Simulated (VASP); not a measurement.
All values below come from PBE GGA + U (Dudarev), VASP's PBE PAW potentials (set 64) (plane waves; VASP).

A VASP calculation is set up with these files.

INCAR:
```
SYSTEM = Ni3Al
PREC = Accurate; ENCUT = 400; LREAL = F
LASPH = T
EDIFF = 1E-6; NELM = 100; ALGO = Normal
LMAXMIX = 4
ISMEAR = 1; SIGMA = 0.1
GGA = PE
MAGMOM = 0.0 3*0.5
ISPIN = 2
LDAUL = -1 2
LDAUU = 0 5.0
LDAUJ = 0 0
LDAU = T; LDAUTYPE = 2; LDAUPRINT = 1
ISIF = 2
LWAVE = F; LCHARG = F; LORBIT = 10
```

### POSCAR
```
Ni3Al
1
    3.5700000000     0.0000000000     0.0000000000
    0.0000000000     3.5700000000     0.0000000000
    0.0000000000     0.0000000000     3.5700000000
Al Ni
1 3
Direct
  0.0000000000   0.0000000000   0.0000000000
  0.0000000000   0.5000000000   0.5000000000
  0.5000000000   0.0000000000   0.5000000000
  0.5000000000   0.5000000000   0.0000000000
```

### KPOINTS
```
kpoints
0
G
  8 8 8
0 0 0
```

POTCAR, in this order: Al Ni (PBE.64 set). Program: vasp_std.

The resulting files:

OSZICAR:
```
       N       E                     dE             d eps       ncg     rms          rms(c)
DAV:   1     0.178699265159E+03    0.17870E+03   -0.12517E+04  2956   0.166E+03
DAV:   2    -0.530354972444E+01   -0.18400E+03   -0.17634E+03  2940   0.318E+02
DAV:   3    -0.142258352014E+02   -0.89223E+01   -0.84858E+01  3198   0.101E+02
DAV:   4    -0.143485531960E+02   -0.12272E+00   -0.12244E+00  3321   0.105E+01
DAV:   5    -0.143524833756E+02   -0.39302E-02   -0.39297E-02  3347   0.178E+00    0.149E+01
DAV:   6    -0.147044200147E+02   -0.35194E+00   -0.29443E+01  3178   0.916E+01    0.127E+01
DAV:   7    -0.126907748570E+02    0.20136E+01   -0.86524E+00  3255   0.517E+01    0.260E+00
DAV:   8    -0.127303003029E+02   -0.39525E-01   -0.26180E-01  3445   0.704E+00    0.199E+00
DAV:   9    -0.127376163027E+02   -0.73160E-02   -0.55553E-02  3996   0.375E+00    0.952E-01
DAV:  10    -0.127455269912E+02   -0.79107E-02   -0.22446E-02  4097   0.222E+00    0.423E-01
DAV:  11    -0.127513862566E+02   -0.58593E-02   -0.98997E-03  4227   0.165E+00    0.171E-01
DAV:  12    -0.127529346116E+02   -0.15484E-02   -0.32748E-03  4171   0.869E-01    0.912E-02
DAV:  13    -0.127534152551E+02   -0.48064E-03   -0.76515E-04  3838   0.401E-01    0.615E-02
DAV:  14    -0.127535856124E+02   -0.17036E-03   -0.38482E-04  4060   0.323E-01    0.365E-02
DAV:  15    -0.127536407517E+02   -0.55139E-04   -0.18593E-04  4082   0.219E-01    0.265E-02
DAV:  16    -0.127536640370E+02   -0.23285E-04   -0.11228E-04  4093   0.178E-01    0.152E-02
DAV:  17    -0.127536717621E+02   -0.77252E-05   -0.49091E-05  3977   0.107E-01    0.534E-03
DAV:  18    -0.127536751983E+02   -0.34361E-05   -0.88556E-06  2899   0.332E-02    0.237E-03
DAV:  19    -0.127536753449E+02   -0.14662E-06   -0.49686E-07  1570   0.148E-02
   1 F= -.12753675E+02 E0= -.12753823E+02  d E =0.443048E-03  mag=     1.1462
```

**OUTCAR**
```
------------------------ aborting loop because EDIFF is reached ----------------------------------------
  FORCE on cell =-STRESS in cart. coord.  units (eV):
  Direction    XX          YY          ZZ          XY          YZ          ZX
  --------------------------------------------------------------------------------------
  Total       -2.3604113     -2.3604113     -2.3604113      0.0000000     -0.0000000     -0.0000000
  in kB      -83.1177182    -83.1177182    -83.1177182      0.0000000     -0.0000000     -0.0000000
  external PRESSURE =     -83.1177182 kB  Pullay stress =       0.0000000 kB
  volume of cell :       45.50
      direct lattice vectors                 reciprocal lattice vectors
     3.570000000  0.000000000  0.000000000     0.280112045  0.000000000  0.000000000
     0.000000000  3.570000000  0.000000000     0.000000000  0.280112045  0.000000000
     0.000000000  0.000000000  3.570000000     0.000000000  0.000000000  0.280112045
 POSITION                                       TOTAL-FORCE (eV/Angst)
 -----------------------------------------------------------------------------------
      0.00000      0.00000      0.00000         0.000000      0.000000      0.000000
      0.00000      1.78500      1.78500         0.000000      0.000000      0.000000
      1.78500      0.00000      1.78500         0.000000      0.000000      0.000000
      1.78500      1.78500      0.00000         0.000000      0.000000      0.000000
 -----------------------------------------------------------------------------------
    total drift:                                0.000000     -0.000000     -0.000000
  FREE ENERGIE OF THE ION-ELECTRON SYSTEM (eV)
  ---------------------------------------------------
  free  energy   TOTEN  =       -12.7536753449 eV

  energy  without entropy=      -12.7541183931  energy(sigma->0) =      -12.75382303

 total charge

# of ion       s       p       d       tot
------------------------------------------
    1        0.415   0.366   0.000   0.780
    2        0.470   0.465   8.583   9.517
    3        0.470   0.465   8.583   9.517
    4        0.470   0.465   8.583   9.517
--------------------------------------------------
tot          1.824   1.759  25.748  29.331

 magnetization (x)

# of ion       s       p       d       tot
------------------------------------------
    1       -0.002  -0.016   0.000  -0.018
    2       -0.014  -0.036   0.493   0.442
    3       -0.014  -0.036   0.493   0.442
    4       -0.014  -0.036   0.493   0.442
--------------------------------------------------
tot         -0.044  -0.125   1.478   1.309
```
(Selected blocks of OUTCAR.)

The compound is Ni3Al in the L1_2 structure. It is an itinerant, weakly magnetic metal, for which a U of 5 eV on the Ni d shell is not a suitable choice: it is a test setting here, and the moment and pressure depend on it. The cell was not relaxed at this level. The run is one of a series of settings (LDAU = .TRUE., LDAUJ = 0 0, LDAUL = -1 2, LDAUTYPE = 2, LDAUU = 0 5.0 against the base run), some of them coarse on purpose.
